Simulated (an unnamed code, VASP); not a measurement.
# In2Se: VASP beside the unnamed code

Wanted: the spread between two codes on one cell, functional and k mesh. The cell is generated by rule, not measured, and may not be a known phase. The cell is taken from a series of runs on this material, whose earlier steps may have relaxed, scaled, displaced or heated it; both programs get it as it stands.

Program: the unnamed code. Level of theory: plane waves, with VASP 6.6.1 beside it; PBEsol. Results are calculated unless marked as measured.

The structure was built from a prototype and need not be the compound's stable phase.

**1. Set-up**

Symmetry: P222, No. 16, orthorhombic system. The conventional cell has a = 6.628 Å, b = 9.374 Å, c = 9.374 Å, α = 90.00°, β = 90.00°, γ = 90.00°. Nearest to Se lie 4 In at 2.79 to 2.96 Å. Nearest to In lie 2 Se at 2.96 Å. Nearest to In lie 2 Se at 2.79 Å. Nearest to In lie 2 Se at 2.95 Å. Nearest to In lie 2 Se at 2.80 Å. Farther neighbours and most contacts between anions are not listed.

Structure file:

```cif
data_structure
_symmetry_space_group_name_H-M 'P 1'
_symmetry_Int_Tables_number 1
_cell_length_a 6.6284
_cell_length_b 9.3740
_cell_length_c 9.3740
_cell_angle_alpha 90.000
_cell_angle_beta 90.000
_cell_angle_gamma 90.000
_cell_volume 582.45
loop_
_atom_site_label
_atom_site_type_symbol
_atom_site_fract_x
_atom_site_fract_y
_atom_site_fract_z
_atom_site_occupancy
Se1 Se 0.00000 0.51110 0.50999 1
Se2 Se 0.00000 0.98890 0.99001 1
Se3 Se 0.50000 0.98890 0.50999 1
Se4 Se 0.50000 0.51110 0.99001 1
In5 In 0.75000 0.25000 0.49272 1
In6 In 0.75000 0.75000 0.00728 1
In7 In 0.25000 0.00809 0.25000 1
In8 In 0.25000 0.49191 0.75000 1
In9 In 0.25000 0.00809 0.75000 1
In10 In 0.25000 0.49191 0.25000 1
In11 In 0.75000 0.75000 0.49272 1
In12 In 0.75000 0.25000 0.00728 1
```

**2. The unnamed code: single point, PBEsol, pair 1**

The unnamed code runs on its default PAW (the set named soft_2) files.

A single point takes one fixed geometry, so differences don't come from the geometry; what else differs is listed under the comparison.

Input file input.yaml:

```yaml
crystal:
  lattice:
    - [-6.6284302234, 0.0, 0.0]
    - [0.0, -6.6284302234, -6.6284302234]
    - [0.0, -6.6284302234, 6.6284302234]
  atoms:
    - { symbol: Se, position: [0.0, 0.5111031648, 0.5099885434] }
    - { symbol: Se, position: [0.0, -0.0111031648, -0.0099885434] }
    - { symbol: Se, position: [0.5, -0.0111031648, 0.5099885434] }
    - { symbol: Se, position: [0.5, 0.5111031648, -0.0099885434] }
    - { symbol: In, position: [0.75, 0.25, 0.492719519] }
    - { symbol: In, position: [0.75, 0.75, 0.007280481] }
    - { symbol: In, position: [0.25, 0.0080929097, 0.25] }
    - { symbol: In, position: [0.25, 0.4919070903, 0.75] }
    - { symbol: In, position: [0.25, 0.0080929097, 0.75] }
    - { symbol: In, position: [0.25, 0.4919070903, 0.25] }
    - { symbol: In, position: [0.75, 0.75, 0.492719519] }
    - { symbol: In, position: [0.75, 0.25, 0.007280481] }
kpoints:
  mp_grid: { grid: [6, 4, 4] }
hamiltonian:
  xc: pbesol
scf:
  occupations: { method: methfessel_paxton, width: 0.2 }
output:
  forces: true
  stress: true
  eigenvalues: true
```

Launch:

```console
$ dft run input.yaml --threads 8 --pin off --max-ram 14336MiB --backend cpu --events-out ev --progress --plain --runs-dir out
```

Numbers of over 12 decimals in the logs are rounded to 6 here.

What it wrote:

```text
Engine: dft, aarch64-unknown-linux-gnu
Pseudopotentials: kind: paw
Pseudopotential: Se, paw, valence charge 16, recommended cutoff 420 eV (normal), Se.paw
Pseudopotential: In, paw, valence charge 13, recommended cutoff 420 eV (normal), In.paw
Functional definition: PBEsol
  exchange = pbesol_x
  correlation = pbesol_c
Crystal: 12 atoms, lattice volume = 582.455 Å³
Basis set: ecut = 420 eV, 11407 PW (Γ), exchange–correlation on 90×128×128 points (8 copies of the dense FFT grid, shifted against one another)
Bands: 101, of which v1, the nominal top of the filled ones, is band 84 counted from 1 (83 counted from 0)
Symmetry: 4 space group operations
Space group: P222 (ITA 16), of the structure as read, at distance tolerance 8.4e-5 Å
k-points: 36 of 96 (time reversal used)
Non-local potential: Se, projectors of the file, l = 0: 2, l = 1: 2, l = 2: 3, l = 3: 1
Non-local potential: In, projectors of the file, l = 0: 2, l = 1: 2, l = 2: 2, l = 3: 2
PAW form: soft (Blöchl's): semilocal exchange-correlation on the pseudo side does not see the compensation charge
PAW frozen core: Se, regenerated for the run's functional, and the local potential with it (the file was generated under x = pbe(κ = 0.804, μ = 0.219515), c = pbe(β = 0.066725))
PAW frozen core: In, regenerated for the run's functional, and the local potential with it (the file was generated under x = pbe(κ = 0.804, μ = 0.219515), c = pbe(β = 0.066725))
PAW one-centre angular grid: Se, 590 points (default); XC on 64 Gauss nodes
PAW one-centre angular grid: In, 590 points (default); XC on 64 Gauss nodes
Initial density: superposition of atomic densities (neutral atoms: chi_scale 0, normalization atom), corrected by the library's trained network
Initial wavefunctions: pseudopotential atomic-orbital guess
Functional: x = pbesol(κ = 0.804, μ = 0.123457), c = pbesol(β = 0.046)
SCF iter   1: F=—  HF=-65894.454337 eV  |F-HF|=—  |Δ(HF+E_count)|=         —  Δρ=4.44e-3  dr2=3.10e-1  ethr=1.77e-3  ⟨swp⟩=6.2  Hψ=13090  notcnv=0
preconditioner: auto → LDOS  [metal: Δε(μ)=0.022 eV  Ē_g=12.678 eV  σ=0.200 eV  W_gap=0.09  n_scr=104 (ndim 8)  ℏωp=17.4 eV  f_vac=0.173  D(μ)=9.63/eV (n_scr^D=46)  β→1.0]
SCF iter   2: F=—  HF=-65894.422312 eV  |F-HF|=—  |Δ(HF+E_count)|=   3.20e-2  S|Δr|=    0.00e0  Δρ=2.20e-3  dr2=3.57e-2  ethr=1.84e-4  ⟨swp⟩=2.6  Hψ=5898  notcnv=0
SCF iter   3: F=—  HF=-65894.418293 eV  |F-HF|=—  |Δ(HF+E_count)|=   4.02e-3  S|Δr|=    0.00e0  Δρ=1.15e-3  dr2=1.70e-2  ethr=2.12e-5  ⟨swp⟩=2.0  Hψ=5734  notcnv=0
SCF iter   4: F=—  HF=-65894.415593 eV  |F-HF|=—  |Δ(HF+E_count)|=   2.70e-3  S|Δr|=    0.00e0  Δρ=2.21e-4  dr2=1.03e-3  ethr=1.01e-5  ⟨swp⟩=3.0  Hψ=7250  notcnv=0
SCF iter   5: F=—  HF=-65894.415483 eV  |F-HF|=—  |Δ(HF+E_count)|=   1.11e-4  S|Δr|=    0.00e0  Δρ=9.66e-5  dr2=1.18e-4  ethr=6.10e-7  ⟨swp⟩=2.0  Hψ=5628  notcnv=0
SCF iter   6: F=—  HF=-65894.415470 eV  |F-HF|=—  |Δ(HF+E_count)|=   1.26e-5  S|Δr|=    0.00e0  Δρ=4.68e-5  dr2=3.95e-5  ethr=7.00e-8  ⟨swp⟩=2.0  Hψ=5727  notcnv=0
SCF iter   7: F=—  HF=-65894.415623 eV  |F-HF|=—  |Δ(HF+E_count)|=   1.53e-4  S|Δr|=    0.00e0  Δρ=1.21e-5  dr2=1.78e-6  ethr=2.35e-8  ⟨swp⟩=2.4  Hψ=5679  notcnv=0
SCF iter   8: F=—  HF=-65894.415624 eV  |F-HF|=—  |Δ(HF+E_count)|=   4.39e-7  S|Δr|=    0.00e0  Δρ=6.26e-6  dr2=3.21e-7  ethr=1.06e-9  ⟨swp⟩=2.2  Hψ=5791  notcnv=0
SCF iter   9: F=-65894.415624 eV  HF=-65894.415624 eV  |F-HF|=1.11e-8  |Δ(HF+E_count)|=   7.11e-8  S|Δr|=    0.00e0  Δρ=1.74e-6  dr2=2.91e-8  ethr=5.95e-11  ⟨swp⟩=10.2  Hψ=14941  notcnv=0
SCF 1 converged in 9 iterations: F = -65894.415624 eV  dr2 = 2.91e-8
  greatest PAW one-centre occupation: 1.000 electrons in one spin orbital (limit 2), on the Se atom at site 0 (counted from 0), in its partial waves of l = 2
SCF converged after 9 iterations
Stability not checked: this state was not tested for a lower state beside it, because cold or Methfessel-Paxton smearing, or corrected tetrahedra, fill the levels in a way that the test cannot read (fill_not_monotonic; see scf.lower_state_search)
Free energy (F): -65894.415624 eV
Harris-Foulkes:  -65894.415624 eV  (|F-HF|=1.11e-8)
Internal energy: -65894.408261 eV  (E = F + TS)
E sigma→0 (E₀):  -65894.413783 eV
Entropy (-TS):   -0.007363 eV (-0.614 meV/atom)
Fermi energy:    3.370911 eV
--- Per-component energies (eV) ---
  E_band       = -2709.405721
  E_kinetic    = 2383.519840
  E_local      = -25807.657705  (includes V_loc(G=0)·N_el)
  E_nonlocal   = 567.384937
  E_hartree    = 11407.502894
  E_xc         = -2116.027412
  E_vxc        = -1180.146079  (∫ρ·V_xc dr)
  E_paw        = -40104.173643  (= ΣΔE_a)
  E_vpaw       = -1487.513561  (= ΣTr[D̂ρ^β])
  E_aug_tail   = -0.002168  (compensation charges beyond the density's cutoff)
  E_ewald      = -12230.876026
  E_core_change = 5.921022  (= ΣΔE_core)
  E_smearing   = -0.007363  (= −TS)
  E_closure    = -0.000000  (closes the sum)
  Σ components = -65894.415624   (vs F -65894.415624, Δ=0.00e0)
--- Forces (eV/Å), atoms counted from 1 ---
  atom   1  Se     0.00251166    -0.24951699    -0.00752050
  atom   2  Se     0.00251166     0.24951699     0.00752050
  atom   3  Se    -0.00251166     0.00752050     0.24951699
  atom   4  Se    -0.00251166    -0.00752050    -0.24951699
  atom   5  In     0.00000000     0.14979876    -0.14979876
  atom   6  In     0.00000000    -0.22499226     0.22499226
  atom   7  In     0.00000000    -0.16779835    -0.16779835
  atom   8  In     0.00000000     0.24084637     0.24084637
  atom   9  In     0.00000000    -0.24084637    -0.24084637
  atom  10  In     0.00000000     0.16779835     0.16779835
  atom  11  In     0.00000000     0.22499226    -0.22499226
  atom  12  In     0.00000000    -0.14979876     0.14979876
  max |Σ_I F_I| component: 5.55e-17 eV/Å
--- Stress (GPa, compression-positive) ---
       -0.306471      -0.000000       0.000000
       -0.000000      -0.284942       0.003605
        0.000000       0.003605      -0.284942
  P = ⅓ Tr σ = -0.2921 GPa (-2.921 kbar)
--- Band table (eV; the first three rows and the last of 36) ---
  k-point 0: bands = [... 80 lower, 2.6151, 2.9401, 3.1260, 3.3418, 3.3450, 3.5683, 4.3594, 4.4801, ... 13 higher]
  k-point 1: bands = [... 80 lower, 2.6658, 3.0769, 3.1112, 3.2492, 3.2803, 3.4869, 4.1860, 4.2047, ... 13 higher]
  k-point 2: bands = [... 80 lower, 2.6765, 2.7861, 3.1388, 3.4015, 3.4922, 3.5226, 3.5312, 3.9422, ... 13 higher]
  k-point 35: bands = [... 80 lower, 2.4642, 2.7816, 2.8162, 3.1202, 4.2105, 4.3155, 4.3291, 4.6060, ... 13 higher]
```

Wall time 23 s (8 threads of Arm Neoverse V2, shared host); peak memory 3.1 GiB.

In the SCF lines HF is the Harris–Foulkes energy and dr2 the Hartree energy of the density residual, in eV; the loop may stop once dr2 is under the threshold and the program's other checks hold. Hψ counts applications of the Hamiltonian.

The run ends at a pressure of -0.29 GPa, with forces up to 0.34 eV/Å.

**3. VASP: single point, PBEsol, pair 1**

The same cell, functional, mesh and smearing now go to VASP, with its own data sets.

Lines of VASP's logs that name or quote its potential files are left out.

Input file INCAR:

```
SYSTEM = In2Se
PREC = Accurate
ENCUT = 500
EDIFF = 1E-06
NELM = 120
ISMEAR = 1
SIGMA = 0.2
LREAL = .FALSE.
ALGO = Normal
GGA = PS
NBANDS = 79
LORBIT = 11
LWAVE = .FALSE.
LCHARG = .FALSE.
ISIF = 2
LASPH = .TRUE.
GGA_COMPAT = .FALSE.
KPAR = 2
```

Input file POSCAR:

```
In2Se
1.0
   -6.6284302234      0.0000000000      0.0000000000
    0.0000000000     -6.6284302234     -6.6284302234
    0.0000000000     -6.6284302234      6.6284302234
Se In
4 8
Direct
    0.0000000000      0.5111031648      0.5099885434
    0.0000000000      0.9888968352      0.9900114566
    0.5000000000      0.9888968352      0.5099885434
    0.5000000000      0.5111031648      0.9900114566
    0.7500000000      0.2500000000      0.4927195190
    0.7500000000      0.7500000000      0.0072804810
    0.2500000000      0.0080929097      0.2500000000
    0.2500000000      0.4919070903      0.7500000000
    0.2500000000      0.0080929097      0.7500000000
    0.2500000000      0.4919070903      0.2500000000
    0.7500000000      0.7500000000      0.4927195190
    0.7500000000      0.2500000000      0.0072804810
```

Input file KPOINTS:

```
Automatic mesh
0
Gamma
6 4 4
0 0 0
```

The projector-augmented-wave data sets are Se and In_d (PBE family, release 64).

Launch:

```console
$ mpirun -np 2 vasp_std
```

What it wrote:

```text
[banner, memory and clock lines left out]
running    2 mpi-ranks, on    1 nodes
 distrk:  each k-point on    1 cores,    2 groups
 distr:  one band on    1 cores,    1 groups

 POSCAR found type information on POSCAR SeIn
 POSCAR found :  2 types and      12 ions
|                                                                             |
|               ----> ADVICE to this user running VASP <----                  |
|                                                                             |
|     You enforced a specific xc type in the INCAR file but a different       |
|     [... a line on the potential file left out ...]
|     I HOPE YOU KNOW WHAT YOU ARE DOING!                                     |
|                                                                             |

 LDA part: xc-table for (Slater+PW92), standard interpolation
 POSCAR, INCAR and KPOINTS ok, starting setup
 FFT: planning ... GRIDC
 FFT: planning ... GRID_SOFT
 FFT: planning ... GRID
 WAVECAR not read
 entering main loop
       N       E                     dE             d eps       ncg     rms          rms(c)
DAV:   1     0.120733544240E+04    0.12073E+04   -0.53973E+04  5688   0.158E+03
DAV:   2     0.139027271603E+03   -0.10683E+04   -0.10384E+04  5720   0.416E+02
DAV:   3    -0.219150933675E+02   -0.16094E+03   -0.15302E+03  6775   0.182E+02
DAV:   4    -0.366322710367E+02   -0.14717E+02   -0.14195E+02  6752   0.522E+01
DAV:   5    -0.372744498309E+02   -0.64218E+00   -0.64072E+00  6775   0.104E+01    0.949E+00
DAV:   6    -0.335471332718E+02    0.37273E+01   -0.60784E+00  7799   0.134E+01    0.489E+00
DAV:   7    -0.337123262550E+02   -0.16519E+00   -0.34666E+00  7133   0.491E+00    0.250E+00
DAV:   8    -0.336580048630E+02    0.54321E-01   -0.44481E-01  7876   0.312E+00    0.151E+00
DAV:   9    -0.336622279688E+02   -0.42231E-02   -0.25954E-01  7420   0.310E+00    0.100E+00
DAV:  10    -0.336279193280E+02    0.34309E-01   -0.51330E-02  7632   0.128E+00    0.525E-01
DAV:  11    -0.336300174019E+02   -0.20981E-02   -0.25860E-02  7902   0.481E-01    0.186E-01
DAV:  12    -0.336301715175E+02   -0.15412E-03   -0.38205E-03  6822   0.350E-01    0.953E-02
DAV:  13    -0.336299664171E+02    0.20510E-03   -0.10024E-03  6732   0.208E-01    0.431E-02
DAV:  14    -0.336299841506E+02   -0.17734E-04   -0.20282E-04  7173   0.621E-02    0.477E-02
DAV:  15    -0.336299692035E+02    0.14947E-04   -0.15475E-05  6852   0.223E-02    0.414E-02
DAV:  16    -0.336299575330E+02    0.11671E-04   -0.39885E-05  7166   0.361E-02    0.242E-02
DAV:  17    -0.336299970674E+02   -0.39534E-04   -0.22858E-04  6925   0.630E-02    0.471E-02
DAV:  18    -0.336299680599E+02    0.29007E-04   -0.46733E-05  6945   0.483E-02    0.272E-02
DAV:  19    -0.336299622028E+02    0.58571E-05   -0.14710E-05  6961   0.179E-02    0.175E-02
DAV:  20    -0.336299622340E+02   -0.31176E-07   -0.74419E-07  3505   0.526E-03
   1 F= -.33629962E+02 E0= -.33627412E+02  d E =-.765019E-02
```

From OUTCAR (step 3):

```text
ion  position               nearest neighbor table
   1  0.000  0.511  0.510-  11 2.79   8 2.80  10 2.95   5 2.96
   2  0.000  0.989  0.990-   6 2.79   9 2.80   7 2.95  12 2.96
   3  0.500  0.989  0.510-  11 2.79   9 2.80   7 2.95   5 2.96
   4  0.500  0.511  0.990-   6 2.79   8 2.80  10 2.95  12 2.96
   5  0.750  0.250  0.493-   1 2.96   3 2.96
   6  0.750  0.750  0.007-   2 2.79   4 2.79
   7  0.250  0.008  0.250-   2 2.95   3 2.95
   8  0.250  0.492  0.750-   1 2.80   4 2.80
   9  0.250  0.008  0.750-   2 2.80   3 2.80
  10  0.250  0.492  0.250-   1 2.95   4 2.95
  11  0.750  0.750  0.493-   1 2.79   3 2.79
  12  0.750  0.250  0.007-   2 2.96   4 2.96

  LATTYP: Found a simple tetragonal cell.
 ALAT       =     9.3740159192
 C/A-ratio  =     0.7071067812

 Subroutine GETGRP returns: Found  4 space group operations
 (whereof  1 operations were pure point group operations)

The static configuration has the point symmetry C_1 .
 The point group associated with its full space group is D_2 .

 Found     36 irreducible k-points:

   k-points           NKPTS =     36   k-points in BZ     NKDIM =     36   number of bands    NBANDS=     79

   dimension x,y,z NGX =    48 NGY =   70 NGZ =   70
   dimension x,y,z NGXF=    96 NGYF=  140 NGZF=  140

   ENCUT  =  500.0 eV  36.75 Ry    6.06 a.u.  12.09 17.09 17.09*2*pi/ulx,y,z

   NELECT =     128.0000    total number of electrons

 k-points in reciprocal lattice and weights: Automatic mesh
   0.00000000  0.00000000  0.00000000       0.010
   0.16666667  0.00000000  0.00000000       0.021
   0.33333333  0.00000000  0.00000000       0.021
   0.50000000  0.00000000  0.00000000       0.010
   0.00000000  0.25000000  0.00000000       0.021
   0.00000000  0.00000000  0.25000000       0.021
   0.16666667  0.25000000  0.00000000       0.042
   0.16666667  0.00000000  0.25000000       0.042
   0.33333333  0.25000000  0.00000000       0.042
[...]
0.33333333  0.50000000  0.50000000       0.021
   0.50000000  0.50000000  0.50000000       0.010

 average (electrostatic) potential at core
       1 -56.2437       2 -56.2437       3 -56.2437       4 -56.2437       5 -99.5709
       6 -99.5502       7 -99.5661       8 -99.5462       9 -99.5462      10 -99.5661
      11 -99.5502      12 -99.5709

 E-fermi :   1.5952

 k-point     1 :       0.0000    0.0000    0.0000
  band No.  band energies     occupation
    ...
     61       0.8404      2.00000
     62       1.1630      2.00918
     63       1.3481      2.07088
     64       1.5681      1.22695
     65       1.5713      1.20093
     66       1.7931     -0.04804
     67       2.5852     -0.00000
     68       2.7049     -0.00000
     69       3.1094     -0.00000
     70       3.1154     -0.00000
    ...

 k-point     2 :       0.1667    0.0000    0.0000
  band No.  band energies     occupation
    ...
     62       1.3504      2.07092
     63       1.4241      2.00588
     64       1.4580      1.90980
     65       1.5233      1.56703
     66       1.6498      0.55608
     67       2.4346     -0.00000
     68       2.5477     -0.00000
     69       2.5934     -0.00000
     70       3.1997     -0.00000
     71       3.5814     -0.00000
    ...

 k-point     3 :       0.3333    0.0000    0.0000
  band No.  band energies     occupation
    ...
     61       1.1322      2.00509
     62       1.3028      2.05864
     63       1.4223      2.00954
     64       1.5525      1.35240
     65       1.6436      0.60306
     66       1.8577     -0.06882
     67       2.1541     -0.00056
     68       2.2081     -0.00013
     69       2.2679     -0.00002
     70       2.5990     -0.00000
    ...

  Total       -1.0471647     -0.9873968     -0.9873968      0.0000000      0.0123347      0.0000000
  in kB       -2.8804711     -2.7160656     -2.7160656      0.0000000      0.0339295      0.0000000
  external PRESSURE =      -2.7708674 kB  Pullay stress =       0.0000000 kB

  energy-cutoff  :      500.00
  volume of cell :      582.45
      direct lattice vectors                 reciprocal lattice vectors
    -6.628430223  0.000000000  0.000000000    -0.150865283  0.000000000  0.000000000
     0.000000000 -6.628430223 -6.628430223     0.000000000 -0.075432641 -0.075432641
     0.000000000 -6.628430223  6.628430223     0.000000000 -0.075432641  0.075432641

 POSITION                                       TOTAL-FORCE (eV/Angst)
 -----------------------------------------------------------------------------------
      0.00000     -6.76824     -0.00739         0.002764     -0.249824     -0.007550
      0.00000    -13.11706      0.00739         0.002764      0.249824      0.007550
     -3.31422     -9.93526     -3.17441        -0.002764      0.007550      0.249824
     -3.31422     -9.95003      3.17441        -0.002764     -0.007550     -0.249824
     -4.97132     -4.92306      1.60885         0.000000      0.149005     -0.149005
     -4.97132     -5.01958     -4.92306         0.000000     -0.224132      0.224132
     -1.65711     -1.71075      1.60346         0.000000     -0.166894     -0.166894
     -1.65711     -8.23189      1.71075         0.000000      0.239949      0.239949
     -1.65711     -5.02497      4.91768         0.000000     -0.239949     -0.239949
     -1.65711     -4.91768     -1.60346         0.000000      0.166894      0.166894
     -4.97132     -8.23728     -1.70537         0.000000      0.224132     -0.224132
     -4.97132     -1.70537     -1.60885         0.000000     -0.149005      0.149005
 -----------------------------------------------------------------------------------
    total drift:                               -0.000000      0.000000      0.000000

  FREE ENERGIE OF THE ION-ELECTRON SYSTEM (eV)
  ---------------------------------------------------
  free  energy   TOTEN  =       -33.6299622340 eV

  energy  without entropy=      -33.6223120483  energy(sigma->0) =      -33.62741217

 total charge
# of ion       s       p       d       tot
------------------------------------------
    1        1.492   2.276   0.019   3.787
    2        1.492   2.276   0.019   3.787
    3        1.492   2.276   0.019   3.787
    4        1.492   2.276   0.019   3.787
    5        1.141   0.240   9.849  11.230
    6        1.101   0.303   9.855  11.259
    7        1.141   0.242   9.849  11.231
    8        1.104   0.298   9.855  11.257
    9        1.104   0.298   9.855  11.257
   10        1.141   0.242   9.849  11.231
   11        1.101   0.303   9.855  11.259
   12        1.141   0.240   9.849  11.230
--------------------------------------------------
tot         14.941  11.271  78.891 105.103

[... 3 further parts left out ...]
```

The run ends at a pressure of -0.28 GPa, with forces up to 0.34 eV/Å.

(Continued in part 2 of 2.)

[Lines on the potential files, build, host, timing and source positions are cut from VASP's logs without a mark.]

[Logs are printed without paths, hosts, clocks, repeated set-up lines and the standing remarks that a program may print on its own settings, such as how far it seeks lower states.]

[Hosts, paths, dates, database ids (printed as entryN), source tags and the programs' standing remarks are cut or masked in the printed files.]

[VASP runs that did not converge can be left out without a line of their own.]
